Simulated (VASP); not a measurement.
# AgF in VASP: notebook

Aim: see how the results for AgF move with the level of theory and the settings. Levels: PBE, PBE+U. Tasks: single point.

All numbers are computed with VASP 6.6.1; they aren't measurements. Logs are shortened: lines on timing, memory, paths and dates and some standing lists are left out, and cuts for length are marked.

**1. The sheet as given**

The cell holds a sheet with vacuum, 2 atoms: a = 3.122 Å, b = 4.143 Å, c = 23.800 Å, α = 90.00°, β = 90.00°, γ = 90.00°.

The cell was built by a generator and needn't be a form met in nature.

**2. Single point, PBE**

INCAR reads:

```
SYSTEM = AgF
  PREC = Accurate
  ENCUT = 520
  EDIFF = 1E-7
  ISMEAR = -1
  SIGMA = 0.05
  LREAL = .FALSE.
  LASPH = .TRUE.
  NELM = 80
  ALGO = Normal
  ISIF = 2
  LWAVE = .FALSE.
  LCHARG = .FALSE.
  LDIPOL = .TRUE.
  IDIPOL = 3
  DIPOL = 0.5 0.5 0.294
  GGA = PE
  NBANDS = 16
```

KPOINTS reads:

```
Automatic mesh
0
G
  9 7 1
  0 0 0
```

POSCAR reads:

```
AgF
1.0
    3.1221000000      0.0000000000      0.0000000000
    0.0000000000      4.1428800000      0.0000000000
    0.0000000000      0.0000000000     23.8000000000
Ag F
1 1
Direct
    0.0000000000      0.5000000000      0.2941200000
    0.0000000000      0.0000000000      0.2941200000
```

Potentials or basis: VASP PAW PBE potentials, release 64 (Ag, F).

On the command line:

```sh
$ cat potpaw_PBE.64/Ag/POTCAR potpaw_PBE.64/F/POTCAR > POTCAR
$ mpirun -np 1 vasp_std > vasp.out
```

OUTCAR:

```text
SYSTEM = AgF
   PREC = Accurate
   ENCUT = 520
   EDIFF = 1E-7
   ISMEAR = -1
   LREAL = .FALSE.
   LASPH = .TRUE.
   NELM = 80
   ISIF = 2
   GGA = PE

 ion  position               nearest neighbor table
   1  0.000  0.500  0.294-   2 2.07   2 2.07
   2  0.000  0.000  0.294-   1 2.07   1 2.07

  LATTYP: Found a simple orthorhombic cell.
 ALAT       =     3.1221000000
 B/A-ratio  =     1.3269530124
 C/A-ratio  =     7.6230742129

  Lattice vectors:

 A1 = (   3.1221000000,   0.0000000000,   0.0000000000)
 A2 = (   0.0000000000,   4.1428800000,   0.0000000000)
 A3 = (   0.0000000000,   0.0000000000,  23.8000000000)

Analysis of symmetry for initial positions (statically):
=====================================================================
 Subroutine PRICEL returns:
 Original cell was already a primitive cell.

 Routine SETGRP: Setting up the symmetry group for a
 simple orthorhombic supercell.

 Subroutine GETGRP returns: Found  8 space group operations
 (whereof  4 operations were pure point group operations)
 out of a pool of  8 trial point group operations.

The static configuration has the point symmetry C_2v.
 The point group associated with its full space group is D_2h.

Analysis of symmetry for dynamics (positions and initial velocities):
=====================================================================
 Subroutine PRICEL returns:
 Original cell was already a primitive cell.

 Routine SETGRP: Setting up the symmetry group for a
 simple orthorhombic supercell.

 Subroutine GETGRP returns: Found  8 space group operations
 (whereof  4 operations were pure point group operations)
 out of a pool of  8 trial point group operations.

The dynamic configuration has the point symmetry C_2v.
 The point group associated with its full space group is D_2h.

 Subroutine INISYM returns: Found  8 space group operations
 (whereof  4 operations are pure point group operations),
 and found     1 'primitive' translations

----------------------------------------------------------------------------------------

                                     Primitive cell

  volume of cell :     307.8408

  direct lattice vectors                    reciprocal lattice vectors
     3.122100000  0.000000000  0.000000000     0.320297236  0.000000000  0.000000000
     0.000000000  4.142880000  0.000000000     0.000000000  0.241377979  0.000000000
     0.000000000  0.000000000 23.800000000     0.000000000  0.000000000  0.042016807

  length of vectors
     3.122100000  4.142880000 23.800000000     0.320297236  0.241377979  0.042016807

  position of ions in fractional coordinates (direct lattice)
     0.000000000  0.500000000  0.294120000
     0.000000000  0.000000000  0.294120000

  ion indices of the primitive-cell ions
   primitive index   ion index
                 1           1
                 2           2

----------------------------------------------------------------------------------------

 KPOINTS: Automatic mesh

Automatic generation of k-mesh.
 Grid dimensions read from file:
 generate k-points for:    9    7    1

 Generating k-lattice:

  Cartesian coordinates                     Fractional coordinates (reciprocal lattice)
     0.035588582  0.000000000  0.000000000     0.111111111  0.000000000  0.000000000
     0.000000000  0.034482568  0.000000000     0.000000000  0.142857143  0.000000000
     0.000000000  0.000000000  0.042016807     0.000000000  0.000000000  1.000000000

  Length of vectors
     0.035588582  0.034482568  0.042016807

  Shift w.r.t. Gamma in fractional coordinates (k-lattice)
     0.000000000  0.000000000  0.000000000

 Subroutine IBZKPT returns following result:
 ===========================================

 Found     20 irreducible k-points:

 Following reciprocal coordinates:
            Coordinates               Weight
  0.000000  0.000000  0.000000      1.000000
  0.111111  0.000000  0.000000      2.000000
  0.222222  0.000000  0.000000      2.000000
  0.333333  0.000000  0.000000      2.000000
  0.444444  0.000000  0.000000      2.000000
  0.000000  0.142857  0.000000      2.000000
[... 12 lines left out ...]
  0.333333  0.428571  0.000000      4.000000
  0.444444  0.428571  0.000000      4.000000
   k-points           NKPTS =     20   k-points in BZ     NKDIM =     20   number of bands    NBANDS=     16
   number of dos      NEDOS =    301   number of ions     NIONS =      2
   total plane-waves  NPLWV = 138240
   dimension x,y,z NGX =    24 NGY =   32 NGZ =  180
   dimension x,y,z NGXF=    48 NGYF=   64 NGZF=  360
   ions per type =               1   1
   NGX,Y,Z   is equivalent  to a cutoff of  12.78, 12.84, 12.57 a.u.
   NGXF,Y,Z  is equivalent  to a cutoff of  25.56, 25.68, 25.15 a.u.
 SYSTEM =  AgF
   PREC   = accura    normal or accurate (medium, high low for compatibility)
   ISTART =      0    job   : 0-new  1-cont  2-samecut
   ICHARG =      2    charge: 1-file 2-atom 10-const
   ISPIN  =      1    spin polarized calculation?
   LNONCOLLINEAR =      F non collinear calculations
   LSORBIT =      F    spin-orbit coupling
   LASPH  =      T    aspherical Exc in radial PAW
   ENCUT  =  520.0 eV  38.22 Ry    6.18 a.u.   5.81  7.70 44.25*2*pi/ulx,y,z
   NELM   =     80;   NELMIN=  2; NELMDL= -5     # of ELM steps
   EDIFF  = 0.1E-06   stopping-criterion for ELM
   LREAL  =      F    real-space projection
   EDIFFG = 0.1E-05   stopping-criterion for IOM
   NSW    =      0    number of steps for IOM
   IBRION =     -1    ionic relax: 0-MD 1-quasi-New 2-CG
   NFREE  =      0    steps in history (QN), initial steepest desc. (CG)
   ISIF   =      2    stress and relaxation
   ISYM   =      2    0-nonsym 1-usesym 2-fastsym
   POTIM  = 0.5000    time-step for ionic-motion
   TEBEG  =    0.0;   TEEND  =   0.0 temperature during run
   PSTRESS=    0.0 pullay stress
   NELECT =      18.0000    total number of electrons
   NUPDOWN=      -1.0000    fix difference up-down
   EMIN   =  10.00;   EMAX   =-10.00  energy-range for DOS
   EFERMI =   0.00;   METHOD = LEGACY
   ISMEAR =    -1;   SIGMA  =   0.05  broadening in eV -4-tet -1-fermi 0-gaus
   EFERMI_NEDOS =   21; number of points for ismear=-14 and -15
   IALGO  =     38    algorithm
   IMIX   =      4    mixing-type and parameters
     AMIX     =   0.40;   BMIX     =  1.00
     AMIX_MAG =   1.60;   BMIX_MAG =  1.00
  volume/ion in A,a.u.               =     153.92      1038.71
  Fermi-wavevector in a.u.,A,eV,Ry     =   0.635414  1.200759  5.493370  0.403751
  Thomas-Fermi vector in A             =   1.699740
   LORBIT       =      0    0 simple, 1 ext, 2 COOP (PROOUT), +10 PAW based schemes
   GGA     = PE    functional components
   LHFCALC =     F    Hartree Fock is set to
   AEXX    =    0.0000 exact exchange contribution
   IVDW    =     0    specifies the selected vdW correction
   LEPSILON=     F    determine dielectric tensor
   LRPA    =     F    only Hartree local field effects (RPA)
 non-spin polarized calculation
  energy-cutoff  :      520.00
  volume of cell :      307.84
 maximum number of plane-waves:      8323
 NGX is ok and might be reduce to    24
   NGX = 11   NGY = 15   NGZ = 89

 dipolmoment           0.000000      0.000000     -0.000025 electrons x Angstroem

 number of electron      18.0000002 magnetization

 dipolmoment           0.000000      0.000000      0.000001 electrons x Angstroem

 Free energy of the ion-electron system (eV)
  ---------------------------------------------------
  ext. energy  EPLUGINS =         0.00000000
  ---------------------------------------------------
  free energy    TOTEN  =        -6.11982912 eV

  energy without entropy =       -6.11982780  energy(sigma->0) =       -6.11982846

 E-fermi :  -4.0053     XC(G=0):  -1.5511

 val. band max:       -4.5884962454   @ k =   0.4444   0.4286   0.0000
 cond. band min:      -3.4878267176   @ k =   0.0000   0.0000   0.0000
 fundamental gap:      1.1006695278
 Fermi energy:        -4.0052524415

 k-point     1 :       0.0000    0.0000    0.0000
  band No.  band energies     occupation
      1     -26.5912      2.00000
      2      -8.8895      2.00000
      3      -7.8233      2.00000
      4      -7.7515      2.00000
      5      -7.0878      2.00000
      6      -7.0092      2.00000
[... 8 lines left out ...]
     15       2.2890      0.00000
     16       2.4037      0.00000

 k-point     2 :       0.1111    0.0000    0.0000
  band No.  band energies     occupation
      1     -26.5810      2.00000
      2      -8.8733      2.00000
      3      -7.7309      2.00000
      4      -7.7216      2.00000
      5      -7.1576      2.00000
      6      -6.9991      2.00000
[... 8 lines left out ...]
     15       2.4860      0.00000
     16       2.5892      0.00000

 k-point     3 :       0.2222    0.0000    0.0000
  band No.  band energies     occupation
      1     -26.5551      2.00000
      2      -8.8293      2.00000
      3      -7.7015      2.00000
      4      -7.6766      2.00000
      5      -7.0824      2.00000
      6      -6.9733      2.00000
[... 8 lines left out ...]
     15       3.0711      0.00000
     16       3.1460      0.00000

 k-point     4 :       0.3333    0.0000    0.0000
  band No.  band energies     occupation
      1     -26.5253      2.00000
      2      -8.7722      2.00000
      3      -7.9236      2.00000
      4      -7.6070      2.00000
      5      -7.1658      2.00000
      6      -7.1584      2.00000
[... 8 lines left out ...]
     15       3.7243      0.00000
     16       4.0273      0.00000
[... 248 lines left out ...]
 k-point    18 :       0.2222    0.4286    0.0000
  band No.  band energies     occupation
      1     -26.4096      2.00000
      2     -10.8749      2.00000
      3      -8.5925      2.00000
      4      -8.5040      2.00000
      5      -7.1888      2.00000
      6      -6.9655      2.00000
[... 8 lines left out ...]
     15       3.7070      0.00000
     16       3.8397      0.00000

 k-point    19 :       0.3333    0.4286    0.0000
  band No.  band energies     occupation
      1     -26.3806      2.00000
      2     -10.8367      2.00000
      3      -8.8340      2.00000
      4      -8.5290      2.00000
      5      -7.1699      2.00000
      6      -6.8462      2.00000
[... 8 lines left out ...]
     15       4.3419      0.00000
     16       4.7368      0.00000

 k-point    20 :       0.4444    0.4286    0.0000
  band No.  band energies     occupation
      1     -26.3615      2.00000
      2     -10.8120      2.00000
      3      -9.0361      2.00000
      4      -8.4869      2.00000
      5      -7.2950      2.00000
      6      -6.6883      2.00000
[... 8 lines left out ...]
     15       5.5435      0.00000
     16       5.9492      0.00000

------------------------ aborting loop because EDIFF is reached ----------------------------------------

 vacuum level on the upper side and lower side of the slab       (xc-potential included)        -0.008        -0.008

  FORCE on cell =-STRESS in cart. coord.  units (eV):
  Direction    XX          YY          ZZ          XY          YZ          ZX
  --------------------------------------------------------------------------------------
  -------------------------------------------------------------------------------------
  Total       -0.0492248     -0.0313326     -0.0515956      0.0000000      0.0000000      0.0000000
  in kB       -0.2561935     -0.1630726     -0.2685328      0.0000000      0.0000000      0.0000000
  external PRESSURE =      -0.2292663 kB  Pullay stress =       0.0000000 kB

 VOLUME and BASIS-vectors are now :
 -----------------------------------------------------------------------------
  energy-cutoff  :      520.00
  volume of cell :      307.84
      direct lattice vectors                 reciprocal lattice vectors
     3.122100000  0.000000000  0.000000000     0.320297236  0.000000000  0.000000000
     0.000000000  4.142880000  0.000000000     0.000000000  0.241377979  0.000000000
     0.000000000  0.000000000 23.800000000     0.000000000  0.000000000  0.042016807

 POSITION                                       TOTAL-FORCE (eV/Angst)
 -----------------------------------------------------------------------------------
      0.00000      2.07144      7.00006         0.000000      0.000000      0.000000
      0.00000      0.00000      7.00006         0.000000      0.000000     -0.000000
 -----------------------------------------------------------------------------------
    total drift:                                0.000000      0.000000     -0.000022

  FREE ENERGIE OF THE ION-ELECTRON SYSTEM (eV)
  ---------------------------------------------------
  free  energy   TOTEN  =        -6.1198291194 eV

  energy  without entropy=       -6.1198277967  energy(sigma->0) =       -6.11982846

 vacuum level on the upper side and lower side of the slab         0.831         0.831
```

It took 2.7 min on 1 thread of AMD EPYC 7R43 (Zen 3), shared host; peak memory 0.38 GiB.

What came out:

* Free energy: -6.1198 eV
* Band gap on the k mesh: 1.10 eV, indirect (least direct gap 3.20 eV)

**3. Single point, PBE+U**

INCAR, as its differences from that of step 2:

```diff
@@ -13,2 +13,9 @@
   LCHARG = .FALSE.
+  LMAXMIX = 4
+  LDAU = .TRUE.
+  LDAUTYPE = 2
+  LDAUL = 2 -1
+  LDAUU = 2 0
+  LDAUJ = 0 0
+  LDAUPRINT = 1
   LDIPOL = .TRUE.
```

KPOINTS is that of step 2.

POSCAR is that of step 2.

Potentials or basis: VASP PAW PBE potentials, release 64 (Ag, F).

On the command line:

```sh
$ cat potpaw_PBE.64/Ag/POTCAR potpaw_PBE.64/F/POTCAR > POTCAR
$ mpirun -np 1 vasp_std > vasp.out
```

OUTCAR:

```text
SYSTEM = AgF
   PREC = Accurate
   ENCUT = 520
   EDIFF = 1E-7
   ISMEAR = -1
   LREAL = .FALSE.
   LASPH = .TRUE.
   NELM = 80
   ISIF = 2
   GGA = PE

 ion  position               nearest neighbor table
   1  0.000  0.500  0.294-   2 2.07   2 2.07
   2  0.000  0.000  0.294-   1 2.07   1 2.07

  LATTYP: Found a simple orthorhombic cell.
 ALAT       =     3.1221000000
 B/A-ratio  =     1.3269530124
 C/A-ratio  =     7.6230742129

  Lattice vectors:

 A1 = (   3.1221000000,   0.0000000000,   0.0000000000)
 A2 = (   0.0000000000,   4.1428800000,   0.0000000000)
 A3 = (   0.0000000000,   0.0000000000,  23.8000000000)

Analysis of symmetry for initial positions (statically):
=====================================================================
 Subroutine PRICEL returns:
 Original cell was already a primitive cell.

 Routine SETGRP: Setting up the symmetry group for a
 simple orthorhombic supercell.

 Subroutine GETGRP returns: Found  8 space group operations
 (whereof  4 operations were pure point group operations)
 out of a pool of  8 trial point group operations.

The static configuration has the point symmetry C_2v.
 The point group associated with its full space group is D_2h.

Analysis of symmetry for dynamics (positions and initial velocities):
=====================================================================
 Subroutine PRICEL returns:
 Original cell was already a primitive cell.

 Routine SETGRP: Setting up the symmetry group for a
 simple orthorhombic supercell.

 Subroutine GETGRP returns: Found  8 space group operations
 (whereof  4 operations were pure point group operations)
 out of a pool of  8 trial point group operations.

The dynamic configuration has the point symmetry C_2v.
[... 167 lines left out ...]
  o =  0.9569  v =  1.0000  0.0000  0.0000  0.0000  0.0000  0.0000  0.0000  0.0000  0.0000  0.0000      0.0000  0.0000  0.0000  0.0000  0.0000  0.0000  0.0000  0.0000  0.0000  0.0000
  o =  0.9569  v =  0.0000  0.0000  0.0000  0.0000  0.0000  1.0000  0.0000  0.0000  0.0000  0.0000      0.0000  0.0000  0.0000  0.0000  0.0000  0.0000  0.0000  0.0000  0.0000  0.0000
  o =  0.9578  v =  0.0000  0.0000  0.0000  0.0000  0.0000  0.0000  1.0000  0.0000  0.0000  0.0000      0.0000  0.0000  0.0000  0.0000  0.0000  0.0000  0.0000  0.0000  0.0000  0.0000
  o =  0.9578  v =  0.0000  1.0000  0.0000  0.0000  0.0000  0.0000  0.0000  0.0000  0.0000  0.0000      0.0000  0.0000  0.0000  0.0000  0.0000  0.0000  0.0000  0.0000  0.0000  0.0000

 number of electron      18.0000002 magnetization

 dipolmoment           0.000000      0.000000      0.000001 electrons x Angstroem

 Free energy of the ion-electron system (eV)
  ---------------------------------------------------
  ext. energy  EPLUGINS =         0.00000000
  ---------------------------------------------------
  free energy    TOTEN  =        -5.52255144 eV

  energy without entropy =       -5.52255135  energy(sigma->0) =       -5.52255139

 E-fermi :  -4.0725     XC(G=0):  -1.5377

 val. band max:       -4.7981970922   @ k =   0.4444   0.4286   0.0000
 cond. band min:      -3.4133266523   @ k =   0.0000   0.0000   0.0000
 fundamental gap:      1.3848704400
 Fermi energy:        -4.0725199202

 k-point     1 :       0.0000    0.0000    0.0000
  band No.  band energies     occupation
      1     -26.4686      2.00000
      2      -8.7206      2.00000
      3      -8.2669      2.00000
      4      -7.6308      2.00000
      5      -7.5464      2.00000
      6      -7.2725      2.00000
[... 357 lines left out ...]
      3      -9.2048      2.00000
      4      -8.6742      2.00000
      5      -7.8266      2.00000
      6      -7.2206      2.00000
[... 8 lines left out ...]
     15       5.5344      0.00000
     16       5.9412      0.00000

------------------------ aborting loop because EDIFF is reached ----------------------------------------

 vacuum level on the upper side and lower side of the slab       (xc-potential included)        -0.007        -0.007

  FORCE on cell =-STRESS in cart. coord.  units (eV):
  Direction    XX          YY          ZZ          XY          YZ          ZX
  --------------------------------------------------------------------------------------
  -------------------------------------------------------------------------------------
  Total        0.0376667      0.0285358     -0.0561434      0.0000000      0.0000000      0.0000000
  in kB        0.1960387      0.1485165     -0.2922018      0.0000000      0.0000000      0.0000000
  external PRESSURE =       0.0174511 kB  Pullay stress =       0.0000000 kB

 VOLUME and BASIS-vectors are now :
 -----------------------------------------------------------------------------
  energy-cutoff  :      520.00
  volume of cell :      307.84
      direct lattice vectors                 reciprocal lattice vectors
     3.122100000  0.000000000  0.000000000     0.320297236  0.000000000  0.000000000
     0.000000000  4.142880000  0.000000000     0.000000000  0.241377979  0.000000000
     0.000000000  0.000000000 23.800000000     0.000000000  0.000000000  0.042016807

 POSITION                                       TOTAL-FORCE (eV/Angst)
 -----------------------------------------------------------------------------------
      0.00000      2.07144      7.00006         0.000000      0.000000     -0.000000
      0.00000      0.00000      7.00006         0.000000      0.000000      0.000000
 -----------------------------------------------------------------------------------
    total drift:                                0.000000      0.000000     -0.000021

  FREE ENERGIE OF THE ION-ELECTRON SYSTEM (eV)
  ---------------------------------------------------
  free  energy   TOTEN  =        -5.5225514402 eV

  energy  without entropy=       -5.5225513458  energy(sigma->0) =       -5.52255139

 vacuum level on the upper side and lower side of the slab         0.814         0.815
```

Wall time 2.7 min (1 thread of AMD EPYC 7R43 (Zen 3), shared host); peak memory 0.37 GiB.

Results:

| Quantity | Value |
| --- | --- |
| Free energy | -5.5226 eV |
| Band gap on the k mesh | 1.38 eV, indirect (least direct gap 3.55 eV) |

Levels at points of the mesh, in eV from the valence-band top:
```csv
k point,band 7,band 8,band 9,band 10,band 11,band 12
"(0.00, 0.00, 0.00)",-2.45,-2.44,-2.16,1.38,4.34,5.58
```

Eigenvalues of the final occupation matrices:
| site | spin | trace | eigenvalues |
| --- | --- | --- | --- |
| site 1 d | 1 | 4.70 | 0.90 0.94 0.94 0.96 0.96 |
| site 1 d | 2 | 4.70 | 0.90 0.94 0.94 0.96 0.96 |

[end of part 1 of 2]
